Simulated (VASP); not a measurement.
A convergence study with VASP on CuAu (L1_0): one setting is varied, all else stays as given below, so the limit is that of these other settings. Each run relaxes cell and ions from the cell shown. The basis is that of the starting cell, so low cut-offs carry a Pulay error.

```yaml
crystal:
  lattice:
    - [2.80000, 0.00000, 0.00000]
    - [0.00000, 2.80000, 0.00000]
    - [0.00000, 0.00000, 3.67000]
  atoms:
    - { symbol: Cu, position: [0.00000, 0.00000, 0.00000] }
    - { symbol: Au, position: [0.50000, 0.50000, 0.50000] }
```

Method: PBE GGA, VASP's PBE PAW potentials (set 64) (plane waves; VASP). The tightest run used: 700 eV cut-off, 11×11×8 Γ-centred mesh, first-order Methfessel-Paxton smearing of 0.10 eV, potentials Cu Au.

| setting | relaxed volume (Å³/atom) | E (eV/atom) | plane waves |
|---|---|---|---|
| ENCUT = 250 | 13.903 | -3.4896 | 267 |
| ENCUT = 300 | 14.813 | -3.5286 | 356 |
| ENCUT = 350 | 14.974 | -3.5319 | 439 |

Q: These are the cheaper rows. Estimate the results at ENCUT = 700, and how far the last row shown lies from them.

A: 
| quantity | tightest run | last row shown is off by |
|---|---|---|
| relaxed volume (Å³/atom) | 15.022 | -0.048 |
| E (eV/atom) | -3.5312 | -0.0007 |

Left out are rungs that failed or repeat a setting and relaxations that didn't move; long series are thinned to 24 rows.

The compound is CuAu in the L1_0 structure.
